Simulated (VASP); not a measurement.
## Si: relaxation of cell and atoms with PBE

Si:

```xyz
1
Lattice="2.3892 0.0000 0.0000 0.0000 2.3892 0.0000 0.0000 0.0000 2.3892" Properties=species:S:1:pos:R:3 pbc="T T T"
Si    0.0000    0.0000    0.0000
```

This isn't the form of Si at room conditions, which is diamond.

```json
{
 "Program": "VASP 6.6.1",
 "Task": "relaxation of cell and atoms",
 "Functional": "PBE",
 "Potentials or basis": "VASP PAW PBE potentials, release 64 (Si)",
 "Cutoff": "600 eV",
 "k mesh": "15 × 15 × 15",
 "Occupations": "fermi-dirac, width 0.08 eV",
 "Spin": "no spin polarisation",
 "Target pressure": "13 GPa",
 "Dipole correction": "no",
 "Further INCAR settings": "ALGO = Normal; EDIFF = 1e-06; IBRION = 2; EDIFFG = -0.005; NSW = 60; ISIF = 3"
}
```

| Item | Value |
| --- | --- |
| Relaxed volume | 14.62 Å³/atom |
| Relaxed cell | a = 2.445 Å, b = 2.445 Å, c = 2.445 Å, α = 90.00°, β = 90.00°, γ = 90.00° |
| Space group after relaxing (to 0.05 Å) | Pm-3m (No. 221) |
| Energy change on relaxing (the enthalpy is what falls) | -116.1 meV/atom |
| Ionic steps | 16 |
| Pressure after relaxing | 13.0 GPa |
| Band gap on the k mesh | none (metal or under the smearing width) |

Step by step:
```tsv
step	energy change (eV)	largest force (eV/Å)	pressure (GPa)	volume (Å³)
1	0.0000	0.0000	25.40	13.64
2	-0.1717	0.0000	2.45	15.83
3	-0.1176	0.0000	12.85	14.64
4	-0.1159	0.0000	13.07	14.62
5	-0.1159	0.0000	13.07	14.62
6	-0.1160	0.0000	13.07	14.62
7	-0.1160	0.0000	13.07	14.62
8	-0.1160	0.0000	13.07	14.62
9	-0.1160	0.0000	13.06	14.62
10	-0.1160	0.0000	13.06	14.62
11	-0.1160	0.0000	13.06	14.62
12	-0.1160	0.0000	13.06	14.62
13	-0.1160	0.0000	13.06	14.62
14	-0.1160	0.0000	13.06	14.62
15	-0.1160	0.0000	13.06	14.62
16	-0.1161	0.0000	13.05	14.62
```

Final structure:
```cif
data_structure
_symmetry_space_group_name_H-M 'P 1'
_symmetry_Int_Tables_number 1
_cell_length_a 2.4454
_cell_length_b 2.4454
_cell_length_c 2.4454
_cell_angle_alpha 90.000
_cell_angle_beta 90.000
_cell_angle_gamma 90.000
_cell_volume 14.62
loop_
_atom_site_label
_atom_site_type_symbol
_atom_site_fract_x
_atom_site_fract_y
_atom_site_fract_z
_atom_site_occupancy
Si1 Si 0.00000 0.00000 0.00000 1
```

Levels at points of the mesh, in eV from the Fermi level:
```
           k point  band 1  band 2  band 3  band 4  band 5  band 6
(0.00, 0.00, 0.00)  -14.10    7.47    7.47    8.38    8.38    8.38
```

Run time: 20 s on 1 thread of Intel(R) Xeon(R) Platinum 8488C (Sapphire Rapids) (shared host), peak memory 0.12 GiB.

Caveat: the cell is relaxed towards a set pressure, so the enthalpy falls and the energy may rise.
